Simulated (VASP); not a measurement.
# SiSeS in VASP: notebook

Runs on SiSeS. Level: PBE+D3(BJ). Tasks: single point.

Everything below comes from runs of VASP 6.6.1. Logs are shortened: lines on timing, memory, paths and dates and some standing lists are left out, and cuts for length are marked.

## 1. Starting point

The cell holds a slab with vacuum, 3 atoms: a = 3.301 Å, b = 3.301 Å, c = 32.000 Å, α = 90.00°, β = 90.00°, γ = 120.00°.

The cell was built by a generator and needn't be a form met in nature.

## 2. Single point, PBE+D3(BJ)

INCAR

```
SYSTEM = SiSeS
ALGO = Fast
DIPOL = 0.5 0.5 0.500
EDIFF = 1E-6
ENCUT = 520
GGA = PE
IDIPOL = 3
ISIF = 2
ISMEAR = 0
IVDW = 12
LASPH = .TRUE.
LCHARG = .FALSE.
LDIPOL = .TRUE.
LREAL = .FALSE.
LWAVE = .FALSE.
NBANDS = 15
NELM = 100
PREC = Accurate
SIGMA = 0.1
```

KPOINTS

```
k-points
0
G
  15 15 1
  0 0 0
```

POSCAR

```
SiSeS
1.0
    3.3009977713      0.0000000000      0.0000000000
   -1.6504988857      2.8587479277      0.0000000000
    0.0000000000      0.0000000000     32.0000000000
Si S Se
1 1 1
Direct
    0.0000000000      0.0000000000      0.5022258925
    0.3333333333      0.6666666667      0.5467185294
    0.3333333333      0.6666666667      0.4510555781
```

Potentials or basis: VASP PAW PBE potentials, release 64 (Si, S, Se).

Started as:

```console
$ cat potpaw_PBE.64/Si/POTCAR potpaw_PBE.64/S/POTCAR potpaw_PBE.64/Se/POTCAR > POTCAR
$ mpirun -np 1 vasp_std > vasp.out
```

OUTCAR:

```text
SYSTEM = SiSeS
   EDIFF = 1E-6
   ENCUT = 520
   GGA = PE
   ISIF = 2
   ISMEAR = 0
   IVDW = 12
   LASPH = .TRUE.
   LREAL = .FALSE.
   NELM = 100
   PREC = Accurate
 IVDW          = 12

 ion  position               nearest neighbor table
   1  0.000  0.000  0.502-   2 2.38   2 2.38   2 2.38   3 2.51   3 2.51   3 2.51
   2  0.333  0.667  0.547-   1 2.38   1 2.38   1 2.38
   3  0.333  0.667  0.451-   1 2.51   1 2.51   1 2.51

  LATTYP: Found a hexagonal cell.
 ALAT       =     3.3009977713
 C/A-ratio  =     9.6940386565

  Lattice vectors:

 A1 = (   3.3009977713,   0.0000000000,   0.0000000000)
 A2 = (  -1.6504988857,   2.8587479277,   0.0000000000)
 A3 = (   0.0000000000,   0.0000000000,  32.0000000000)

Analysis of symmetry for initial positions (statically):
=====================================================================
 Subroutine PRICEL returns:
 Original cell was already a primitive cell.

 Routine SETGRP: Setting up the symmetry group for a
 hexagonal supercell.

 Subroutine GETGRP returns: Found  6 space group operations
 (whereof  6 operations were pure point group operations)
 out of a pool of 24 trial point group operations.

The static configuration has the point symmetry C_3v.

Analysis of symmetry for dynamics (positions and initial velocities):
=====================================================================
 Subroutine PRICEL returns:
 Original cell was already a primitive cell.

 Routine SETGRP: Setting up the symmetry group for a
 hexagonal supercell.

 Subroutine GETGRP returns: Found  6 space group operations
 (whereof  6 operations were pure point group operations)
 out of a pool of 24 trial point group operations.

The dynamic configuration has the point symmetry C_3v.

 Subroutine INISYM returns: Found  6 space group operations
 (whereof  6 operations are pure point group operations),
 and found     1 'primitive' translations

----------------------------------------------------------------------------------------

                                     Primitive cell

  volume of cell :     301.9751

  direct lattice vectors                    reciprocal lattice vectors
     3.300997771  0.000000000  0.000000000     0.302938708  0.174901745  0.000000000
    -1.650498886  2.858747928  0.000000000     0.000000000  0.349803489  0.000000000
     0.000000000  0.000000000 32.000000000     0.000000000  0.000000000  0.031250000

  length of vectors
     3.300997771  3.300997771 32.000000000     0.349803489  0.349803489  0.031250000

  position of ions in fractional coordinates (direct lattice)
     0.000000000  0.000000000  0.502225893
     0.333333333  0.666666667  0.546718529
     0.333333333  0.666666667  0.451055578

  ion indices of the primitive-cell ions
   primitive index   ion index
                 1           1
                 2           2
                 3           3

----------------------------------------------------------------------------------------

 KPOINTS: k-points

Automatic generation of k-mesh.
 Grid dimensions read from file:
 generate k-points for:   15   15    1

 Generating k-lattice:

  Cartesian coordinates                     Fractional coordinates (reciprocal lattice)
     0.020195914  0.011660116  0.000000000     0.066666667 -0.000000000  0.000000000
     0.000000000  0.023320233  0.000000000     0.000000000  0.066666667  0.000000000
     0.000000000  0.000000000  0.031250000     0.000000000  0.000000000  1.000000000

  Length of vectors
     0.023320233  0.023320233  0.031250000

  Shift w.r.t. Gamma in fractional coordinates (k-lattice)
     0.000000000  0.000000000  0.000000000

 Subroutine IBZKPT returns following result:
 ===========================================

 Found     27 irreducible k-points:

 Following reciprocal coordinates:
            Coordinates               Weight
  0.000000  0.000000  0.000000      1.000000
  0.066667 -0.000000  0.000000      6.000000
  0.133333  0.000000  0.000000      6.000000
  0.200000  0.000000  0.000000      6.000000
  0.266667  0.000000  0.000000      6.000000
  0.333333  0.000000  0.000000      6.000000
[... 16 lines left out ...]
  0.333333  0.200000  0.000000     12.000000
  0.400000  0.200000  0.000000      6.000000
 [... further k-points ...]
   k-points           NKPTS =     27   k-points in BZ     NKDIM =     27   number of bands    NBANDS=     15
   number of dos      NEDOS =    301   number of ions     NIONS =      3
   total plane-waves  NPLWV = 188160
   dimension x,y,z NGX =    28 NGY =   28 NGZ =  240
   dimension x,y,z NGXF=    56 NGYF=   56 NGZF=  480
   ions per type =               1   1   1
   NGX,Y,Z   is equivalent  to a cutoff of  14.10, 14.10, 12.47 a.u.
   NGXF,Y,Z  is equivalent  to a cutoff of  28.20, 28.20, 24.94 a.u.
 SYSTEM =  SiSeS
   PREC   = accura    normal or accurate (medium, high low for compatibility)
   ISTART =      0    job   : 0-new  1-cont  2-samecut
   ICHARG =      2    charge: 1-file 2-atom 10-const
   ISPIN  =      1    spin polarized calculation?
   LNONCOLLINEAR =      F non collinear calculations
   LSORBIT =      F    spin-orbit coupling
   LASPH  =      T    aspherical Exc in radial PAW
   ENCUT  =  520.0 eV  38.22 Ry    6.18 a.u.   6.14  6.14 59.50*2*pi/ulx,y,z
   NELM   =    100;   NELMIN=  2; NELMDL= -5     # of ELM steps
   EDIFF  = 0.1E-05   stopping-criterion for ELM
   LREAL  =      F    real-space projection
   EDIFFG = 0.1E-04   stopping-criterion for IOM
   NSW    =      0    number of steps for IOM
   IBRION =     -1    ionic relax: 0-MD 1-quasi-New 2-CG
   NFREE  =      0    steps in history (QN), initial steepest desc. (CG)
   ISIF   =      2    stress and relaxation
   ISYM   =      2    0-nonsym 1-usesym 2-fastsym
   POTIM  = 0.5000    time-step for ionic-motion
   TEBEG  =    0.0;   TEEND  =   0.0 temperature during run
   PSTRESS=    0.0 pullay stress
   NELECT =      16.0000    total number of electrons
   NUPDOWN=      -1.0000    fix difference up-down
   EMIN   =  10.00;   EMAX   =-10.00  energy-range for DOS
   EFERMI =   0.00;   METHOD = LEGACY
   ISMEAR =     0;   SIGMA  =   0.10  broadening in eV -4-tet -1-fermi 0-gaus
   EFERMI_NEDOS =   21; number of points for ismear=-14 and -15
   IALGO  =     68    algorithm
   IMIX   =      4    mixing-type and parameters
     AMIX     =   0.40;   BMIX     =  1.00
     AMIX_MAG =   1.60;   BMIX_MAG =  1.00
  volume/ion in A,a.u.               =     100.66       679.28
  Fermi-wavevector in a.u.,A,eV,Ry     =   0.614881  1.161957  5.144074  0.378079
  Thomas-Fermi vector in A             =   1.672051
   LORBIT       =      0    0 simple, 1 ext, 2 COOP (PROOUT), +10 PAW based schemes
   GGA     = PE    functional components
   LHFCALC =     F    Hartree Fock is set to
   AEXX    =    0.0000 exact exchange contribution
   IVDW    =    12    specifies the selected vdW correction
   LEPSILON=     F    determine dielectric tensor
   LRPA    =     F    only Hartree local field effects (RPA)
 non-spin polarized calculation
 RMM-DIIS sequential band-by-band and
 Gauss-broadening in eV      SIGMA  =   0.10
  energy-cutoff  :      520.00
  volume of cell :      301.98
 maximum number of plane-waves:      8182
 NGX is ok and might be reduce to    28
   NGX = 13   NGY = 13   NGZ =119

 number of electron      16.0000001 magnetization

 dipolmoment           0.000000      0.000000      0.014166 electrons x Angstroem

 Free energy of the ion-electron system (eV)
  ---------------------------------------------------
  ext. energy  EPLUGINS =         0.00000000
  ---------------------------------------------------
  free energy    TOTEN  =       -12.98878166 eV

  energy without entropy =      -12.98176606  energy(sigma->0) =      -12.98527386

 E-fermi :  -2.9964     XC(G=0):  -2.2549

 val. band max:       -3.0913653201   @ k =   0.0667  -0.0000   0.0000
 cond. band min:      -2.9828732736   @ k =   0.4000   0.0000   0.0000
 fundamental gap:      0.1084920465
 Fermi energy:        -2.9963505354

 k-point     1 :       0.0000    0.0000    0.0000
  band No.  band energies     occupation
      1     -19.0179      2.00000
      2     -17.0747      2.00000
      3     -10.4644      2.00000
      4      -5.9213      2.00000
      5      -4.6212      2.00000
      6      -4.6212      2.00000
      7      -2.5831      0.00000
      8      -2.5831      0.00000
      9      -1.5528      0.00000
     10       0.6129      0.00000
     11       0.6129      0.00000
     12       1.0678      0.00000
     13       1.6561      0.00000
     14       2.0452      0.00000
     15       2.2783      0.00000

 k-point     2 :       0.0667   -0.0000    0.0000
  band No.  band energies     occupation
      1     -18.9546      2.00000
      2     -17.0202      2.00000
      3     -10.4227      2.00000
      4      -5.8817      2.00000
      5      -5.1553      2.00000
      6      -4.7381      2.00000
      7      -3.0914      1.82096
      8      -2.6871      0.00001
      9      -1.1814      0.00000
     10       0.4431      0.00000
     11       0.7938      0.00000
     12       1.2616      0.00000
     13       1.7962      0.00000
     14       2.1483      0.00000
     15       2.4021      0.00000
[... 365 lines left out ...]
      3     -11.7430      2.00000
      4      -8.6070      2.00000
      5      -8.5360      2.00000
      6      -7.7100      2.00000
      7      -6.0248      2.00000
      8      -4.0240      2.00000
      9      -2.4507      0.00000
     10      -0.4369      0.00000
     11       1.8533      0.00000
     12       2.2723      0.00000
     13       4.1970      0.00000
     14       4.8481      0.00000
     15       5.7070      0.00000

 k-point    24 :       0.4000    0.2000    0.0000
  band No.  band energies     occupation
      1     -16.5627      2.00000
      2     -15.1715      2.00000
      3     -11.9326      2.00000
      4      -8.7268      2.00000
      5      -8.6889      2.00000
      6      -7.6202      2.00000
      7      -6.1364      2.00000
      8      -3.9350      2.00000
      9      -2.6196      0.00000
     10      -0.5160      0.00000
     11       1.7904      0.00000
     12       2.2234      0.00000
     13       4.5595      0.00000
     14       5.0561      0.00000
     15       5.7917      0.00000

 [... further k-points ...]

------------------------ aborting loop because EDIFF is reached ----------------------------------------

 vacuum level on the upper side and lower side of the slab       (xc-potential included)         0.119        -0.145

 Edisp (eV)   -0.80180

 E8    (eV) :    -0.3379

  FORCE on cell =-STRESS in cart. coord.  units (eV):
  Direction    XX          YY          ZZ          XY          YZ          ZX
  --------------------------------------------------------------------------------------
  -------------------------------------------------------------------------------------
  Total      -0.02601    -0.02601    -0.00368     0.00000    -0.00000    -0.00000
  in kB      -0.13798    -0.13798    -0.01954     0.00000    -0.00000    -0.00000
  external pressure =       -0.10 kB  Pullay stress =        0.00 kB

 VOLUME and BASIS-vectors are now :
 -----------------------------------------------------------------------------
  energy-cutoff  :      520.00
  volume of cell :      301.98
      direct lattice vectors                 reciprocal lattice vectors
     3.300997771  0.000000000  0.000000000     0.302938708  0.174901745  0.000000000
    -1.650498886  2.858747928  0.000000000     0.000000000  0.349803489  0.000000000
     0.000000000  0.000000000 32.000000000     0.000000000  0.000000000  0.031250000

 POSITION                                       TOTAL-FORCE (eV/Angst)
 -----------------------------------------------------------------------------------
      0.00000      0.00000     16.07123        -0.000000     -0.000000      0.041627
     -0.00000      1.90583     17.49499         0.000000     -0.000000     -0.020072
     -0.00000      1.90583     14.43378        -0.000000      0.000000     -0.021555
 -----------------------------------------------------------------------------------
    total drift:                                0.000000     -0.000000     -0.000171

  FREE ENERGIE OF THE ION-ELECTRON SYSTEM (eV)
  ---------------------------------------------------
  free  energy   TOTEN  =       -13.7905860432 eV

  energy  without entropy=      -13.7835704477  energy(sigma->0) =      -13.78707825

 vacuum level on the upper side and lower side of the slab         2.260         1.989
```

Run time: 3.4 min. Hardware: 1 thread of Intel Xeon Platinum 8488C (Sapphire Rapids), shared host; peak memory 0.54 GiB.

What came out:

```
Free energy                : -13.7906 eV
Largest force              : 0.042 eV/Å
Band gap on the k mesh     : none (metal or under the smearing width)
Dispersion energy per atom : -0.267 eV
```

Forces in eV/Å, atoms in the order of the input:
```
Si   0.000  0.000  0.042
S    0.000  0.000 -0.020
Se   0.000  0.000 -0.022
```

## 3. Single point, PBE+D3(BJ)

This run uses another cell than the first one, of 100.19 Å³/atom, 0.995 times its volume.

INCAR

```
PREC = Accurate ; ENCUT = 520
EDIFF = 1E-6 ; ISMEAR = 0
SIGMA = 0.1 ; LREAL = False
LASPH = True ; NELM = 100
ALGO = Fast ; ISIF = 2
LWAVE = False ; LCHARG = False
LDIPOL = True ; IDIPOL = 3
DIPOL = 0.5 0.5 0.500 ; GGA = PE
IVDW = 12 ; NBANDS = 15
```

KPOINTS

```
Automatic mesh
0
Gamma
  15 15 1
```

POSCAR

```
SiSeS
1.0
    3.2932792681      0.0000000000      0.0000000000
   -1.6466396341      2.8520635080      0.0000000000
    0.0000000000      0.0000000000     32.0000000000
Si S Se
1 1 1
Direct
    0.0000000000      0.0000000000      0.5023997432
    0.3333333333      0.6666666667      0.5467965086
    0.3333333333      0.6666666667      0.4508037482
```

Potentials or basis: VASP PAW PBE potentials, release 64 (Si, S, Se).

Started as:

```console
$ cat potpaw_PBE.64/Si/POTCAR potpaw_PBE.64/S/POTCAR potpaw_PBE.64/Se/POTCAR > POTCAR
$ mpirun -np 1 vasp_std > vasp.out
```

It took 3.2 min on 1 thread of Intel Xeon Platinum 8488C (Sapphire Rapids), shared host; peak memory 0.42 GiB.

It converged, with:

* Free energy: -13.7903 eV
* Largest force: 0.049 eV/Å
* Band gap on the k mesh: none (metal or under the smearing width)
* Dispersion energy per atom: -0.268 eV

Forces on the atoms (eV/Å):
```
Si   0.000  0.000 -0.028
S    0.000  0.000 -0.022
Se   0.000  0.000  0.049
```

Levels at points of the mesh, in eV from the Fermi level:
| k point | band 4 | band 5 | band 6 | band 7 | band 8 | band 9 | band 10 | band 11 | band 12 | band 13 |
| --- | --- | --- | --- | --- | --- | --- | --- | --- | --- | --- |
| (0.00, 0.00, 0.00) | -2.98 | -1.62 | -1.62 | 0.46 | 0.46 | 1.47 | 3.64 | 3.64 | 4.05 | 4.64 |

## 4. Single point, PBE+D3(BJ)

This run uses another cell than the first one, of 100.19 Å³/atom, 0.995 times its volume.

INCAR

```
SYSTEM = SiSeS
ALGO     = Fast           ! electronic algorithm
DIPOL    = 0.5 0.5 0.500
EDIFF    = 1E-7           ! SCF threshold, eV
ENCUT    = 520            ! plane-wave cutoff, eV
GGA      = PE             ! functional
IDIPOL   = 3            
ISIF     = 2              ! what is computed and relaxed
ISMEAR   = 0              ! smearing method
IVDW     = 12             ! dispersion correction
LASPH    = .True.         ! aspherical terms in the spheres
LCHARG   = .False.        ! write CHGCAR
LDIPOL   = .True.       
LREAL    = .False.        ! projectors in reciprocal space
LWAVE    = .False.        ! write WAVECAR
NBANDS   = 15             ! bands
NELM     = 100            ! most SCF steps
PREC     = Accurate       ! precision mode
SIGMA    = 0.1            ! smearing width, eV
```

KPOINTS

```
k-points
0
Gamma
  9 9 1
  0 0 0
```

POSCAR is that of step 3.

Started as:

```console
$ cat potpaw_PBE.64/Si/POTCAR potpaw_PBE.64/S/POTCAR potpaw_PBE.64/Se/POTCAR > POTCAR
$ mpirun -np 1 vasp_std > vasp.out
```

Run time: 1.7 min. Hardware: 1 thread of Intel Xeon Platinum 8488C (Sapphire Rapids), shared host; peak memory 0.37 GiB.

The run converged. Its results:

| Item | Value |
| --- | --- |
| Free energy | -13.8067 eV |
| Largest force | 0.039 eV/Å |
| Band gap on the k mesh | none (metal or under the smearing width) |
| Dispersion energy per atom | -0.268 eV |

Forces on the atoms (eV/Å):
```
Si   0.000  0.000  0.039
S    0.000  0.000 -0.023
Se   0.000  0.000 -0.016
```

Levels at points of the mesh, in eV from the Fermi level:
```
           k point  band 6  band 7  band 8  band 9  band 10  band 11
(0.00, 0.00, 0.00)   -1.58    0.48    0.48    1.51     3.68     3.68
```

(Part 1 of 2 ends here.)
